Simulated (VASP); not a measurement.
# AgPbS3 (Pm-3m) in VASP: further runs

One crystal, AgPbS3, is run at these levels: PBE; tasks: single point, relaxation of cell and atoms.

Program: VASP 6.6.1. These are calculated values, not measurements. Logs are shortened: lines on timing, memory, paths and dates and some standing lists are left out, and cuts for length are marked.

## (1) The structure

It takes space group Pm-3m (No. 221, cubic). Conventional cell: a = 4.862 Å, b = 4.862 Å, c = 4.862 Å, α = 90.00°, β = 90.00°, γ = 90.00°. Around Pb (site symmetry m-3m) lie 12 S at 3.44 Å. Ag (site symmetry m-3m) has 6 S at 2.43 Å as nearest neighbours. S (site symmetry 4/mmm) has 2 Ag at 2.43 Å as nearest neighbours.

The cell was built by a generator and needn't be a form met in nature.

## (2) Single point, PBE

File INCAR:

```
SYSTEM = AgPbS3
PREC = Accurate
ENCUT = 520
EDIFF = 1E-7
ISMEAR = -1
SIGMA = 0.02
LREAL = .FALSE.
LASPH = .TRUE.
NELM = 80
ALGO = Normal
ISIF = 2
LWAVE = .FALSE.
LCHARG = .FALSE.
GGA = PE
NBANDS = 30
```

File KPOINTS:

```
regular mesh
0
G
  4 4 4
  0 0 0
```

File POSCAR:

```
AgPbS3
1.0
    4.8620145966      0.0000000000      0.0000000000
    0.0000000000      4.8620145966      0.0000000000
    0.0000000000      0.0000000000      4.8620145966
Pb Ag S
1 1 3
Direct
    0.0000000000      0.0000000000      0.0000000000
    0.5000000000      0.5000000000      0.5000000000
    0.5000000000      0.5000000000      0.0000000000
    0.5000000000      0.0000000000      0.5000000000
    0.0000000000      0.5000000000      0.5000000000
```

Potentials or basis: VASP PAW PBE potentials, release 64 (Pb_d, Ag, S).

On the command line:

```console
$ cat potpaw_PBE.64/Pb_d/POTCAR potpaw_PBE.64/Ag/POTCAR potpaw_PBE.64/S/POTCAR > POTCAR
$ mpirun -np 1 vasp_std > vasp.out
```

OUTCAR:

```text
SYSTEM = AgPbS3
   PREC = Accurate
   ENCUT = 520
   EDIFF = 1E-7
   ISMEAR = -1
   LREAL = .FALSE.
   LASPH = .TRUE.
   NELM = 80
   ISIF = 2
   GGA = PE

 ion  position               nearest neighbor table
   1  0.000  0.000  0.000-   3 3.44   4 3.44   5 3.44   4 3.44   5 3.44   3 3.44   5 3.44   5 3.44
                             3 3.44   4 3.44   4 3.44   3 3.44
   2  0.500  0.500  0.500-   3 2.43   4 2.43   5 2.43   3 2.43   4 2.43   5 2.43
   3  0.500  0.500  0.000-   2 2.43   2 2.43   1 3.44   1 3.44   1 3.44   1 3.44
   4  0.500  0.000  0.500-   2 2.43   2 2.43   1 3.44   1 3.44   1 3.44   1 3.44
   5  0.000  0.500  0.500-   2 2.43   2 2.43   1 3.44   1 3.44   1 3.44   1 3.44

  LATTYP: Found a simple cubic cell.
 ALAT       =     4.8620145966

  Lattice vectors:

 A1 = (   4.8620145966,   0.0000000000,   0.0000000000)
 A2 = (   0.0000000000,   4.8620145966,   0.0000000000)
 A3 = (   0.0000000000,   0.0000000000,   4.8620145966)

Analysis of symmetry for initial positions (statically):
=====================================================================
 Subroutine PRICEL returns:
 Original cell was already a primitive cell.

 Routine SETGRP: Setting up the symmetry group for a
 simple cubic supercell.

 Subroutine GETGRP returns: Found 48 space group operations
 (whereof 48 operations were pure point group operations)
 out of a pool of 48 trial point group operations.

The static configuration has the point symmetry O_h .

Analysis of symmetry for dynamics (positions and initial velocities):
=====================================================================
 Subroutine PRICEL returns:
 Original cell was already a primitive cell.

 Routine SETGRP: Setting up the symmetry group for a
 simple cubic supercell.

 Subroutine GETGRP returns: Found 48 space group operations
 (whereof 48 operations were pure point group operations)
 out of a pool of 48 trial point group operations.

The dynamic configuration has the point symmetry O_h .

 Subroutine INISYM returns: Found 48 space group operations
 (whereof 48 operations are pure point group operations),
 and found     1 'primitive' translations

----------------------------------------------------------------------------------------

                                     Primitive cell

  volume of cell :     114.9341

  direct lattice vectors                    reciprocal lattice vectors
     4.862014597  0.000000000  0.000000000     0.205676059  0.000000000  0.000000000
     0.000000000  4.862014597  0.000000000     0.000000000  0.205676059  0.000000000
     0.000000000  0.000000000  4.862014597     0.000000000  0.000000000  0.205676059

  length of vectors
     4.862014597  4.862014597  4.862014597     0.205676059  0.205676059  0.205676059

  position of ions in fractional coordinates (direct lattice)
     0.000000000  0.000000000  0.000000000
     0.500000000  0.500000000  0.500000000
     0.500000000  0.500000000  0.000000000
     0.500000000  0.000000000  0.500000000
     0.000000000  0.500000000  0.500000000

  ion indices of the primitive-cell ions
   primitive index   ion index
                 1           1
                 2           2
                 3           3
                 4           4
                 5           5

----------------------------------------------------------------------------------------

 KPOINTS: regular mesh

Automatic generation of k-mesh.
 Grid dimensions read from file:
 generate k-points for:    4    4    4

 Generating k-lattice:

  Cartesian coordinates                     Fractional coordinates (reciprocal lattice)
     0.051419015  0.000000000  0.000000000     0.250000000  0.000000000  0.000000000
     0.000000000  0.051419015  0.000000000     0.000000000  0.250000000  0.000000000
     0.000000000  0.000000000  0.051419015     0.000000000  0.000000000  0.250000000

  Length of vectors
     0.051419015  0.051419015  0.051419015

  Shift w.r.t. Gamma in fractional coordinates (k-lattice)
     0.000000000  0.000000000  0.000000000

 Subroutine IBZKPT returns following result:
 ===========================================

 Found     10 irreducible k-points:

 Following reciprocal coordinates:
            Coordinates               Weight
  0.000000  0.000000  0.000000      1.000000
  0.250000  0.000000  0.000000      6.000000
  0.500000  0.000000  0.000000      3.000000
  0.250000  0.250000  0.000000     12.000000
  0.500000  0.250000  0.000000     12.000000
  0.500000  0.500000  0.000000      3.000000
  0.250000  0.250000  0.250000      8.000000
  0.500000  0.250000  0.250000     12.000000
  0.500000  0.500000  0.250000      6.000000
  0.500000  0.500000  0.500000      1.000000
   k-points           NKPTS =     10   k-points in BZ     NKDIM =     10   number of bands    NBANDS=     30
   number of dos      NEDOS =    301   number of ions     NIONS =      5
   total plane-waves  NPLWV =  46656
   dimension x,y,z NGX =    36 NGY =   36 NGZ =   36
   dimension x,y,z NGXF=    72 NGYF=   72 NGZF=   72
   ions per type =               1   1   3
   NGX,Y,Z   is equivalent  to a cutoff of  12.31, 12.31, 12.31 a.u.
   NGXF,Y,Z  is equivalent  to a cutoff of  24.62, 24.62, 24.62 a.u.
 SYSTEM =  AgPbS3
   PREC   = accura    normal or accurate (medium, high low for compatibility)
   ISTART =      0    job   : 0-new  1-cont  2-samecut
   ICHARG =      2    charge: 1-file 2-atom 10-const
   ISPIN  =      1    spin polarized calculation?
   LNONCOLLINEAR =      F non collinear calculations
   LSORBIT =      F    spin-orbit coupling
   LASPH  =      T    aspherical Exc in radial PAW
   ENCUT  =  520.0 eV  38.22 Ry    6.18 a.u.   9.04  9.04  9.04*2*pi/ulx,y,z
   NELM   =     80;   NELMIN=  2; NELMDL= -5     # of ELM steps
   EDIFF  = 0.1E-06   stopping-criterion for ELM
   LREAL  =      F    real-space projection
   EDIFFG = 0.1E-05   stopping-criterion for IOM
   NSW    =      0    number of steps for IOM
   IBRION =     -1    ionic relax: 0-MD 1-quasi-New 2-CG
   NFREE  =      0    steps in history (QN), initial steepest desc. (CG)
   ISIF   =      2    stress and relaxation
   ISYM   =      2    0-nonsym 1-usesym 2-fastsym
   POTIM  = 0.5000    time-step for ionic-motion
   TEBEG  =    0.0;   TEEND  =   0.0 temperature during run
   PSTRESS=    0.0 pullay stress
   NELECT =      43.0000    total number of electrons
   NUPDOWN=      -1.0000    fix difference up-down
   EMIN   =  10.00;   EMAX   =-10.00  energy-range for DOS
   EFERMI =   0.00;   METHOD = LEGACY
   ISMEAR =    -1;   SIGMA  =   0.02  broadening in eV -4-tet -1-fermi 0-gaus
   EFERMI_NEDOS =   21; number of points for ismear=-14 and -15
   IALGO  =     38    algorithm
   IMIX   =      4    mixing-type and parameters
     AMIX     =   0.40;   BMIX     =  1.00
     AMIX_MAG =   1.60;   BMIX_MAG =  1.00
  volume/ion in A,a.u.               =      22.99       155.12
  Fermi-wavevector in a.u.,A,eV,Ry     =   1.179636  2.229189 18.933069  1.391541
  Thomas-Fermi vector in A             =   2.315943
   LORBIT       =      0    0 simple, 1 ext, 2 COOP (PROOUT), +10 PAW based schemes
   GGA     = PE    functional components
   LHFCALC =     F    Hartree Fock is set to
   AEXX    =    0.0000 exact exchange contribution
   IVDW    =     0    specifies the selected vdW correction
   LEPSILON=     F    determine dielectric tensor
   LRPA    =     F    only Hartree local field effects (RPA)
 non-spin polarized calculation
  energy-cutoff  :      520.00
  volume of cell :      114.93
 maximum number of plane-waves:      3136
   NGX = 19   NGY = 19   NGZ = 19

 number of electron      42.9999990 magnetization

 Free energy of the ion-electron system (eV)
  ---------------------------------------------------
  ext. energy  EPLUGINS =         0.00000000
  ---------------------------------------------------
  free energy    TOTEN  =       -17.30836693 eV

  energy without entropy =      -17.30409127  energy(sigma->0) =      -17.30622910

 E-fermi :   4.6927     XC(G=0):  -9.8911

 val. band max:        4.6705744895   @ k =   0.5000   0.2500   0.2500
 cond. band min:       5.0791200201   @ k =   0.2500   0.2500   0.0000
 fundamental gap:      0.4085455306
 Fermi energy:         4.6926620504

 k-point     1 :       0.0000    0.0000    0.0000
  band No.  band energies     occupation
      1     -12.0887      2.00000
      2     -12.0887      2.00000
      3     -12.0763      2.00000
      4     -12.0763      2.00000
      5     -12.0763      2.00000
      6      -8.4388      2.00000
[... 22 lines left out ...]
     29      10.6985      0.00000
     30      12.2317      0.00000

 k-point     2 :       0.2500    0.0000    0.0000
  band No.  band energies     occupation
      1     -12.0872      2.00000
      2     -12.0840      2.00000
      3     -12.0782      2.00000
      4     -12.0782      2.00000
      5     -12.0762      2.00000
      6      -8.2132      2.00000
[... 22 lines left out ...]
     29      11.9169      0.00000
     30      12.5127      0.00000

 k-point     3 :       0.5000    0.0000    0.0000
  band No.  band energies     occupation
      1     -12.0858      2.00000
      2     -12.0800      2.00000
      3     -12.0800      2.00000
      4     -12.0792      2.00000
      5     -12.0761      2.00000
      6      -7.8822      2.00000
[... 22 lines left out ...]
     29      13.2266      0.00000
     30      13.2488      0.00000

 k-point     4 :       0.2500    0.2500    0.0000
  band No.  band energies     occupation
      1     -12.0848      2.00000
      2     -12.0815      2.00000
      3     -12.0808      2.00000
      4     -12.0781      2.00000
      5     -12.0780      2.00000
      6      -7.9905      2.00000
[... 22 lines left out ...]
     29      12.8527      0.00000
     30      13.3657      0.00000

 k-point     5 :       0.5000    0.2500    0.0000
  band No.  band energies     occupation
      1     -12.0851      2.00000
      2     -12.0830      2.00000
      3     -12.0799      2.00000
      4     -12.0779      2.00000
      5     -12.0764      2.00000
      6      -7.6647      2.00000
[... 22 lines left out ...]
     29      13.4487      0.00000
     30      13.4740      0.00000

 k-point     6 :       0.5000    0.5000    0.0000
  band No.  band energies     occupation
      1     -12.0901      2.00000
      2     -12.0813      2.00000
      3     -12.0798      2.00000
      4     -12.0798      2.00000
      5     -12.0727      2.00000
      6      -7.3483      2.00000
[... 22 lines left out ...]
     29      13.6483      0.00000
     30      13.6752      0.00000

 k-point     7 :       0.2500    0.2500    0.2500
  band No.  band energies     occupation
      1     -12.0818      2.00000
      2     -12.0818      2.00000
      3     -12.0817      2.00000
      4     -12.0794      2.00000
      5     -12.0794      2.00000
      6      -7.7715      2.00000
[... 22 lines left out ...]
     29      12.3982      0.00000
     30      13.6268      0.00000

 k-point     8 :       0.5000    0.2500    0.2500
  band No.  band energies     occupation
      1     -12.0850      2.00000
      2     -12.0845      2.00000
      3     -12.0812      2.00000
      4     -12.0791      2.00000
      5     -12.0752      2.00000
      6      -7.4516      2.00000
[... 22 lines left out ...]
     29      13.2485      0.00000
     30      13.4928      0.00000

 k-point     9 :       0.5000    0.5000    0.2500
  band No.  band energies     occupation
      1     -12.0895      2.00000
      2     -12.0843      2.00000
      3     -12.0843      2.00000
      4     -12.0768      2.00000
      5     -12.0724      2.00000
      6      -7.1416      2.00000
[... 22 lines left out ...]
     29      12.2687      0.00000
     30      13.9221      0.00000

 k-point    10 :       0.5000    0.5000    0.5000
  band No.  band energies     occupation
      1     -12.0889      2.00000
      2     -12.0889      2.00000
      3     -12.0889      2.00000
      4     -12.0722      2.00000
      5     -12.0722      2.00000
      6      -6.8978      2.00000
[... 22 lines left out ...]
     29      11.0653      0.00000
     30      14.0388      0.00000

------------------------ aborting loop because EDIFF is reached ----------------------------------------

  FORCE on cell =-STRESS in cart. coord.  units (eV):
  Direction    XX          YY          ZZ          XY          YZ          ZX
  --------------------------------------------------------------------------------------
  -------------------------------------------------------------------------------------
  Total       -0.0984251     -0.0984251     -0.0984251      0.0000000      0.0000000     -0.0000000
  in kB       -1.3720431     -1.3720431     -1.3720431      0.0000000      0.0000000     -0.0000000
  external PRESSURE =      -1.3720431 kB  Pullay stress =       0.0000000 kB

 VOLUME and BASIS-vectors are now :
 -----------------------------------------------------------------------------
  energy-cutoff  :      520.00
  volume of cell :      114.93
      direct lattice vectors                 reciprocal lattice vectors
     4.862014597  0.000000000  0.000000000     0.205676059  0.000000000  0.000000000
     0.000000000  4.862014597  0.000000000     0.000000000  0.205676059  0.000000000
     0.000000000  0.000000000  4.862014597     0.000000000  0.000000000  0.205676059

 POSITION                                       TOTAL-FORCE (eV/Angst)
 -----------------------------------------------------------------------------------
      0.00000      0.00000      0.00000         0.000000      0.000000      0.000000
      2.43101      2.43101      2.43101         0.000000      0.000000      0.000000
      2.43101      2.43101      0.00000         0.000000      0.000000      0.000000
      2.43101      0.00000      2.43101         0.000000      0.000000      0.000000
      0.00000      2.43101      2.43101         0.000000      0.000000      0.000000
 -----------------------------------------------------------------------------------
    total drift:                                0.000000      0.000000      0.000000

  FREE ENERGIE OF THE ION-ELECTRON SYSTEM (eV)
  ---------------------------------------------------
  free  energy   TOTEN  =       -17.3083669252 eV

  energy  without entropy=      -17.3040912656  energy(sigma->0) =      -17.30622910
```

Run time: 38 s. Hardware: 1 thread of Intel Xeon Platinum 8175M at 2.50GHz (Skylake/Cascade Lake), shared host; peak memory 0.22 GiB.

What came out:

* Free energy: -17.3084 eV
* Pressure: -0.1 GPa
* Band gap on the k mesh: none (metal or under the smearing width)

Levels at points of the mesh, in eV from the Fermi level:
| k point | band 17 | band 18 | band 19 | band 20 | band 21 | band 22 | band 23 | band 24 | band 25 | band 26 |
| --- | --- | --- | --- | --- | --- | --- | --- | --- | --- | --- |
| (0.00, 0.00, 0.00) | -3.98 | -0.80 | -0.80 | -0.80 | -0.64 | -0.64 | -0.64 | 3.36 | 4.33 | 4.33 |
| (0.50, 0.00, 0.00) | -1.24 | -1.24 | -1.23 | -1.00 | -0.91 | -0.45 | -0.45 | 1.54 | 3.24 | 3.24 |
| (0.50, 0.50, 0.00) | -2.22 | -2.22 | -1.16 | -0.78 | -0.78 | 0.46 | 1.79 | 2.29 | 3.47 | 3.47 |
| (0.50, 0.50, 0.50) | -2.60 | -2.60 | 0.46 | 0.46 | 0.46 | 2.32 | 2.32 | 4.62 | 4.62 | 4.62 |

(Part 1 of 2 ends here.)
